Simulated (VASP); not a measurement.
Output of a VASP run:

OUTCAR:
```
 ion  position               nearest neighbor table
   1  0.250  0.250  0.250-   3 2.75   3 2.75   3 2.75   3 2.75   2 3.18   2 3.18   2 3.18   2 3.18
                             2 3.18   2 3.18
   2  0.750  0.750  0.750-   3 2.75   3 2.75   3 2.75   3 2.75   1 3.18   1 3.18   1 3.18   1 3.18
                             1 3.18   1 3.18
   3  0.000  0.000  0.000-   2 2.75   2 2.75   2 2.75   1 2.75   2 2.75   1 2.75   1 2.75   1 2.75
  LATTYP: Found a face centered cubic cell.
 ALAT       =     6.3596946082
 Subroutine PRICEL returns:
 Original cell was already a primitive cell.
 Subroutine GETGRP returns: Found 48 space group operations
The static configuration has the point symmetry O_h .
The dynamic configuration has the point symmetry O_h .
 Subroutine INISYM returns: Found 48 space group operations
 Subroutine IBZKPT returns following result:
 Found     16 irreducible k-points:

 Following reciprocal coordinates:
            Coordinates               Weight
  0.000000  0.000000  0.000000      1.000000
  0.166667  0.000000  0.000000      8.000000
  0.333333  0.000000  0.000000      8.000000
  0.500000  0.000000  0.000000      4.000000
  0.166667  0.166667  0.000000      6.000000
  0.333333  0.166667  0.000000     24.000000
  0.500000  0.166667  0.000000     24.000000
 -0.333333  0.166667  0.000000     24.000000
 -0.166667  0.166667  0.000000     12.000000
  0.333333  0.333333  0.000000      6.000000
  0.500000  0.333333  0.000000     24.000000
 -0.333333  0.333333  0.000000     12.000000
  0.500000  0.500000  0.000000      3.000000
  0.500000  0.333333  0.166667     24.000000
 -0.333333  0.333333  0.166667     24.000000
 -0.333333  0.500000  0.166667     12.000000
   k-points           NKPTS =     16   k-points in BZ     NKDIM =     16   number of bands    NBANDS=     13
   number of dos      NEDOS =    301   number of ions     NIONS =      3
   total plane-waves  NPLWV =  46656
   dimension x,y,z NGX =    36 NGY =   36 NGZ =   36
   dimension x,y,z NGXF=    72 NGYF=   72 NGZF=   72
   ions per type =               2   1
   PREC   = accura    normal or accurate (medium, high low for compatibility)
   ISTART =      0    job   : 0-new  1-cont  2-samecut
   ICHARG =      2    charge: 1-file 2-atom 10-const
   ISPIN  =      1    spin polarized calculation?
   LNONCOLLINEAR =      F non collinear calculations
   LSORBIT =      F    spin-orbit coupling
   INIWAV =      1    electr: 0-lowe 1-rand  2-diag
   ENCUT  =  520.0 eV  38.22 Ry    6.18 a.u.   8.36  8.36  8.36*2*pi/ulx,y,z
   NELM   =    100;   NELMIN=  2; NELMDL= -5     # of ELM steps
   EDIFF  = 0.1E-06   stopping-criterion for ELM
   LREAL  =      F    real-space projection
   NLSPLINE    = F    spline interpolate recip. space projectors
   LMAXMIX     =    4 max onsite mixed and CHGCAR
   VOSKOWN=      0    Vosko Wilk Nusair interpolation
   EDIFFG = 0.1E-05   stopping-criterion for IOM
   NSW    =      0    number of steps for IOM
   NBLOCK =      1;   KBLOCK =      1    inner block; outer block
   IBRION =     -1    ionic relax: 0-MD 1-quasi-New 2-CG
   NFREE  =      0    steps in history (QN), initial steepest desc. (CG)
   ISIF   =      2    stress and relaxation
   ISYM   =      2    0-nonsym 1-usesym 2-fastsym
   TEIN   =    0.0    initial temperature
   TEBEG  =    0.0;   TEEND  =   0.0 temperature during run
   SMASS  =  -3.00    Nose mass-parameter (am)
   PSTRESS=    0.0 pullay stress
   NELECT =      18.0000    total number of electrons
   EFERMI =   0.00;   METHOD = LEGACY
   ISMEAR =     0;   SIGMA  =   0.05  broadening in eV -4-tet -1-fermi 0-gaus
   IALGO  =     38    algorithm
   LDIAG  =      T    sub-space diagonalisation (order eigenvalues)
   IMIX   =      4    mixing-type and parameters
     AMIX     =   0.40;   BMIX     =  1.00
     AMIX_MAG =   1.60;   BMIX_MAG =  1.00
     AMIN     =   0.10
   METAGGA = R2SCAN    functional components
   VOSKOWN =     0    Vosko Wilk Nusair interpolation
   LHFCALC =     F    Hartree Fock is set to
   LHFONE  =     F    Hartree Fock one center treatment
   AEXX    =    0.0000 exact exchange contribution
...
```

File OSZICAR:
```
       N       E                     dE             d eps       ncg     rms          rms(c)
DAV:   1     0.664698744139E+02    0.66470E+02   -0.94212E+03   436   0.241E+03
DAV:   2    -0.149479121328E+02   -0.81418E+02   -0.78387E+02   436   0.429E+02
DAV:   3    -0.247704987627E+02   -0.98226E+01   -0.96804E+01   511   0.102E+02
DAV:   4    -0.250671452316E+02   -0.29665E+00   -0.29658E+00   466   0.190E+01
DAV:   5    -0.250744517390E+02   -0.73065E-02   -0.73063E-02   550   0.317E+00    0.355E+00
DAV:   6    -0.232715174813E+02    0.18029E+01   -0.92222E-01   496   0.779E+00    0.188E+00
DAV:   7    -0.231877474345E+02    0.83770E-01   -0.52485E-01   491   0.553E+00    0.544E-01
DAV:   8    -0.235745528038E+02   -0.38681E+00   -0.27333E-01   446   0.641E+00    0.383E-01
DAV:   9    -0.232117439591E+02    0.36281E+00   -0.92989E-02   416   0.343E+00    0.184E-01
DAV:  10    -0.232069165876E+02    0.48274E-02   -0.71842E-03   466   0.746E-01    0.124E-01
DAV:  11    -0.232071034931E+02   -0.18691E-03   -0.25705E-03   471   0.814E-01    0.313E-02
DAV:  12    -0.232110435526E+02   -0.39401E-02   -0.43684E-03   416   0.712E-01    0.217E-02
DAV:  13    -0.232112292490E+02   -0.18570E-03   -0.38029E-04   456   0.177E-01    0.197E-02
DAV:  14    -0.232113103644E+02   -0.81115E-04   -0.20333E-04   416   0.170E-01    0.134E-02
DAV:  15    -0.232110861527E+02    0.22421E-03   -0.75533E-05   426   0.976E-02    0.666E-03
DAV:  16    -0.232112616107E+02   -0.17546E-03   -0.87326E-05   416   0.799E-02    0.134E-02
DAV:  17    -0.232112785049E+02   -0.16894E-04   -0.10523E-05   481   0.318E-02    0.118E-02
DAV:  18    -0.232112786431E+02   -0.13816E-06   -0.19493E-07   462   0.300E-03    0.123E-02
DAV:  19    -0.232112806714E+02   -0.20284E-05   -0.20467E-07   456   0.424E-03    0.128E-02
DAV:  20    -0.232112808804E+02   -0.20892E-06   -0.43714E-06   416   0.206E-02    0.873E-03
DAV:  21    -0.232112788658E+02    0.20146E-05   -0.94753E-07   516   0.977E-03    0.654E-03
DAV:  22    -0.232112790182E+02   -0.15247E-06   -0.19421E-07   319   0.586E-03    0.461E-03
DAV:  23    -0.232112777754E+02    0.12428E-05   -0.10999E-07   298   0.460E-03    0.291E-03
DAV:  24    -0.232112775019E+02    0.27351E-06   -0.33751E-08   213   0.216E-03    0.187E-03
DAV:  25    -0.232112771205E+02    0.38139E-06   -0.11515E-08   213   0.127E-03    0.970E-04
DAV:  26    -0.232112772864E+02   -0.16585E-06   -0.70176E-09   208   0.987E-04    0.596E-04
DAV:  27    -0.232112769985E+02    0.28785E-06   -0.64247E-09   208   0.850E-04    0.209E-04
DAV:  28    -0.232112771223E+02   -0.12375E-06   -0.19572E-09   208   0.462E-04    0.136E-04
DAV:  29    -0.232112770046E+02    0.11763E-06   -0.71095E-10   208   0.273E-04    0.125E-04
DAV:  30    -0.232112770529E+02   -0.48306E-07   -0.84730E-10   208   0.412E-04
   1 F= -.23211277E+02 E0= -.23211277E+02  d E =-.905443E-11
```

OUTCAR:
```
------------------------ aborting loop because EDIFF is reached ----------------------------------------
  FORCE on cell =-STRESS in cart. coord.  units (eV):
  Direction    XX          YY          ZZ          XY          YZ          ZX
  --------------------------------------------------------------------------------------
  Total       -0.0477025     -0.0477025     -0.0477025     -0.0000000     -0.0000000      0.0000000
  in kB       -1.1885111     -1.1885111     -1.1885111     -0.0000000     -0.0000000      0.0000000
  external PRESSURE =      -1.1885111 kB  Pullay stress =       0.0000000 kB
  volume of cell :       64.31
      direct lattice vectors                 reciprocal lattice vectors
     0.000000000  3.179847304  3.179847304    -0.157240255  0.157240255  0.157240255
     3.179847304  0.000000000  3.179847304     0.157240255 -0.157240255  0.157240255
     3.179847304  3.179847304  0.000000000     0.157240255  0.157240255 -0.157240255
 POSITION                                       TOTAL-FORCE (eV/Angst)
 -----------------------------------------------------------------------------------
      1.58992      1.58992      1.58992        -0.000000     -0.000000     -0.000000
      4.76977      4.76977      4.76977         0.000000     -0.000000     -0.000000
      0.00000      0.00000      0.00000         0.000000      0.000000      0.000000
 -----------------------------------------------------------------------------------
    total drift:                               -0.000000      0.000000     -0.000000
  FREE ENERGIE OF THE ION-ELECTRON SYSTEM (eV)
  ---------------------------------------------------
  free  energy   TOTEN  =       -23.2112770529 eV

  energy  without entropy=      -23.2112770529  energy(sigma->0) =      -23.21127705
```
(Selected blocks of OUTCAR.)

POSCAR:
```
Mg2Ge
1
    0.0000000000     3.1798473041     3.1798473041
    3.1798473041     0.0000000000     3.1798473041
    3.1798473041     3.1798473041     0.0000000000
Mg Ge
2 1
Direct
  0.2500000000   0.2500000000   0.2500000000
  0.7500000000   0.7500000000   0.7500000000
  0.0000000000   0.0000000000   0.0000000000
```

Write an INCAR and KPOINTS that could have produced this output.

One answer among several that fit: the input of the run itself, r2SCAN meta-GGA, plane waves, VASP's PBE PAW potentials (set 64).

**INCAR**
```
! general
SYSTEM  = Mg2Ge
PREC    = Accurate
ENCUT   = 520
LREAL   = .FALSE.
LASPH   = .TRUE.   ! aspherical one-centre terms

! electronic loop
EDIFF   = 1E-7   ! SCF stop (eV)
NELM    = 100
ALGO    = Normal   ! blocked Davidson
LMAXMIX = 4   ! l cut-off of mixed one-centre charges
LMIXTAU = .TRUE.

! smearing
ISMEAR  = 0   ! Gaussian
SIGMA   = 0.05   ! width (eV)

! functional
METAGGA = R2SCAN

! ions
ISIF    = 2

! output
LWAVE   = .FALSE.
LCHARG  = .FALSE.
```

File KPOINTS:
```
Automatic mesh
0
Gamma
6 6 6
0 0 0
```

POTCAR, in this order: Mg Ge_d (PBE.64 set). Program: vasp_std.

The compound is Mg2Ge in the antifluorite structure. It was relaxed first.
